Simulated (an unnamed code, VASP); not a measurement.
# LiH27C23N18: VASP beside the unnamed code, part 3 of 3

One calculation is typed for both programs; each brings its own data sets. How far apart do they land? Of the first pair: The structure shown is frame 67 of the unnamed code's trajectory.

VASP 6.6.1 and the unnamed code.

So far. Step 6 (VASP: single point, LDA, pair 2): The run ends at a pressure of -5.30 GPa, with forces up to 5.6 eV/Å.

**9. VASP: single point, LDA, pair 3**

Level of this step: LDA; plane waves and PAW (C, N, H, Li_sv) (VASP).

The same cell, functional (in two slightly different forms) and mesh now go to VASP, with its own data sets.

File INCAR:

```
SYSTEM = LiH27C23N18
PREC = Accurate
ENCUT = 650
EDIFF = 1E-06
NELM = 120
ISMEAR = 0
SIGMA = 0.01
LREAL = Auto
ALGO = Normal
GGA = PW92
NBANDS = 160
LORBIT = 11
LWAVE = .FALSE.
LCHARG = .FALSE.
ISIF = 2
LASPH = .TRUE.
GGA_COMPAT = .FALSE.
EFERMI = MIDGAP
NCORE = 2
```

File POSCAR:

```
LiH27C23N18
1.0
    9.2143500000      0.0000000000      0.0000000000
    0.0000000000      9.2143500000      0.0000000000
    0.0000000000      0.0000000000      9.2143500000
C N H Li
23 18 27 1
Direct
    0.5960594073      0.3865600938      0.8901550299
    0.4260636941      0.2975033508      0.0948086409
    0.3272178721      0.1895196080      0.0907606071
    0.3222039536      0.9614243001      0.9465236289
    0.4844074731      0.1623011932      0.9059239122
    0.3792128582      0.6518853744      0.3601230689
    0.5176925122      0.8156950843      0.1803925399
    0.5791292929      0.9550972125      0.2036605946
    0.5892330984      0.1365587372      0.4023723865
    0.4822369456      0.8917503676      0.4119552654
    0.9832489541      0.3133156435      0.1636469203
    0.9367236973      0.0556631775      0.0797560327
    0.9172649183      0.9293330512      0.1529679250
    0.9365500551      0.8525180832      0.4166544574
    0.9522321162      0.1039031511      0.3182970041
    0.3090831149      0.5858796334      0.8917069571
    0.1645476892      0.5445962005      0.6830107387
    0.6547830286      0.4666525582      0.3144443178
    0.7543451247      0.3712904329      0.5433589998
    0.6750123449      0.8220547299      0.7950099573
    0.8110393028      0.6303320364      0.8691443238
    0.1378067905      0.1809677297      0.7472583525
    0.2108341880      0.2034326892      0.5015871982
    0.5156630690      0.2802693625      0.9747621916
    0.3777586048      0.1039682669      0.9747404863
    0.4607487235      0.7797402964      0.3170815087
    0.5532131946      0.9934395807      0.3449836396
    0.9593297411      0.1596857076      0.1859816482
    0.9366260235      0.9627266166      0.2978289299
    0.3267512087      0.6413800214      0.0049813606
    0.2553517068      0.5330924048      0.7790782855
    0.1141046303      0.5054398845      0.5726068578
    0.6251770336      0.5163467852      0.2024559519
    0.7098710164      0.4442418619      0.4393039118
    0.8188532018      0.3415759115      0.6575504512
    0.6469908349      0.9077688605      0.7058446879
    0.7198445902      0.7270615941      0.8807132353
    0.9179594871      0.5594426085      0.8635552155
    0.0909885125      0.2142853267      0.8666482172
    0.1753786214      0.1565818533      0.6267398134
    0.2471145550      0.2029551732      0.3806345537
    0.5426752837      0.3916933913      0.7880534167
    0.5967539761      0.4937950045      0.9527204849
    0.7072229729      0.3574858780      0.8581723073
    0.4507425917      0.3879709366      0.1621709616
    0.2454758068      0.1700282711      0.1780917808
    0.2227395313      0.9471313766      0.0087635048
    0.2764600867      0.9449717017      0.8278391856
    0.3945910455      0.8707613668      0.9591343936
    0.5359575011      0.1155371784      0.8074687851
    0.2572509184      0.6884153521      0.3887414739
    0.3921383494      0.5641309479      0.2847949123
    0.4196606380      0.6079756033      0.4631580090
    0.4923516037      0.7373390418      0.0982814849
    0.6459164238      0.0334912392      0.1449369733
    0.6444404651      0.2066559226      0.3194256784
    0.4832787988      0.1920482725      0.4257815256
    0.6551954289      0.1138116091      0.4997748078
    0.4268125261      0.8985441187      0.5178010386
    0.0959590204      0.3260132294      0.1206487707
    0.9150835382      0.3559882140      0.0728320500
    0.9740567701      0.3747198663      0.2660741127
    0.9444399225      0.0902939437      0.9671327874
    0.8819504360      0.8150547787      0.1312843554
    0.9945031391      0.7541606299      0.3884918632
    0.0007922425      0.8950712747      0.5070460749
    0.8230748778      0.8347197578      0.4560169735
    0.9885450412      0.1481710593      0.4263241574
    0.9698676521      0.3621308068      0.7796534753
```

File KPOINTS:

```
Automatic mesh
0
Gamma
1 1 1
0 0 0
```

Potentials, in the order of the species: C, N, H and Li_sv (LDA family, release 64).

The run is started by

```sh
mpirun -np 8 vasp_gam
```

Log:

```text
[... set-up lines as in an earlier step ...]
 entering main loop
       N       E                     dE             d eps       ncg     rms          rms(c)
DAV:   1     0.177275725567E+04    0.17728E+04   -0.12591E+05   320   0.148E+03
DAV:   2    -0.321627209771E+03   -0.20944E+04   -0.19832E+04   400   0.319E+02
DAV:   3    -0.522410312419E+03   -0.20078E+03   -0.19854E+03   416   0.102E+02
DAV:   4    -0.528207655405E+03   -0.57973E+01   -0.57603E+01   440   0.174E+01
[...]
DAV:  16    -0.482983402689E+03    0.37382E-05   -0.19158E-05   408   0.176E-02    0.616E-03
DAV:  17    -0.482983403703E+03   -0.10149E-05   -0.95930E-06   384   0.862E-03    0.407E-03
DAV:  18    -0.482983403993E+03   -0.28964E-06   -0.96448E-07   272   0.373E-03
   1 F= -.48298340E+03 E0= -.48298340E+03  d E =0.000000E+00
```

Hardware: 8 MPI ranks of Intel Xeon 6975P-C (Granite Rapids), shared host.

OUTCAR, selected parts (step 9):

```text
 POSITION                                       TOTAL-FORCE (eV/Angst)
 -----------------------------------------------------------------------------------
      5.49230      3.56190      8.20220         0.439948      1.555996      2.139555
      3.92590      2.74130      0.87360         0.490110      0.313893     -1.489484
      3.01510      1.74630      0.83630         1.399437     -0.715160     -0.509983
      2.96890      8.85890      8.72160        -2.009815      0.155798     -2.516530
      4.46350      1.49550      8.34750         0.369582     -1.247205     -1.030575
      3.49420      6.00670      3.31830        -2.038160      1.535837      1.266520
      4.77020      7.51610      1.66220         0.557390      2.020293      3.206267
      5.33630      8.80060      1.87660        -0.580678     -1.639895     -0.194430
      5.42940      1.25830      3.70760        -0.573096     -0.372934     -0.038871
      4.44350      8.21690      3.79590        -1.358174     -1.949763      0.011527
      9.06000      2.88700      1.50790         0.776860      0.162081     -1.144995
      8.63130      0.51290      0.73490        -0.155438      0.515787      0.828683
      8.45200      8.56320      1.40950         0.001105     -0.980731      1.048906
      8.62970      7.85540      3.83920        -0.636596      1.443661     -0.231794
[...]
-----------------------------------------------------------------------------------
    total drift:                               -0.018259     -0.002245     -0.004110

  FREE ENERGIE OF THE ION-ELECTRON SYSTEM (eV)
  ---------------------------------------------------
  free  energy   TOTEN  =      -482.9834039930 eV

  energy  without entropy=     -482.9834039930  energy(sigma->0) =     -482.98340399

[... 2 parts as in an earlier step ...]
```

The run ends at a pressure of 0.77 GPa, with forces up to 8.5 eV/Å.

**10. Comparison**

Forces on 10 of the 69 atoms, those with the largest forces and the largest differences (eV/Å; atoms numbered as in POSCAR):

```
atom         unnamed x, y, z            VASP x, y, z
  C7     0.542, 2.038, 3.290     0.557, 2.020, 3.206
 C18    1.712, -0.224, 2.186    1.788, -0.297, 2.427
 C19    3.120, -0.395, 4.718    3.092, -0.362, 4.670
 C21   3.756, -1.484, -0.268   3.647, -1.423, -0.225
 C22    -2.916, 2.756, 7.499    -2.915, 2.721, 7.522
 N25   -3.191, -2.410, 1.340   -3.228, -2.454, 1.343
 N33   -0.641, 0.279, -1.706   -0.710, 0.378, -1.950
 N35  -2.888, -0.072, -4.550  -2.841, -0.103, -4.463
 N40   1.748, -1.325, -5.070   1.781, -1.294, -5.172
 N41    0.346, 0.761, -0.986    0.421, 0.768, -1.237
```

The forces differ by 60 meV/Å r.m.s., which is 4.4 % of the r.m.s. force of 1.379 eV/Å (both taken over all components).

**11. Outcome**

```
r.m.s. force difference (single point, LDA, pair 1) : 4.8 % of the r.m.s. force
r.m.s. force difference (single point, LDA, pair 2) : 3.9 % of the r.m.s. force
r.m.s. force difference (single point, LDA, pair 3) : 4.4 % of the r.m.s. force
```

The r.m.s. force difference is 4.8 % of the r.m.s. force (single point, LDA, pair 1), beyond the 3 % picked in this series as the mark of a large difference. What causes the difference of the single point, LDA, pair 1 pair stays open here. What causes the difference of the single point, LDA, pair 2 pair stays open here. What causes the difference of the single point, LDA, pair 3 pair stays open here. Such differences can come from data sets, numerical settings and the points named under the comparisons, not from the functional's error against experiment.

[Lines on the potential files, build, host, timing and source positions are cut from VASP's logs without a mark.]

[Logs are printed without paths, hosts, clocks, repeated set-up lines and the standing remarks that a program may print on its own settings, such as how far it seeks lower states.]

[Hosts, paths, dates, database ids (printed as entryN), source tags and the programs' standing remarks are cut or masked in the printed files.]

[VASP runs that did not converge can be left out without a line of their own.]
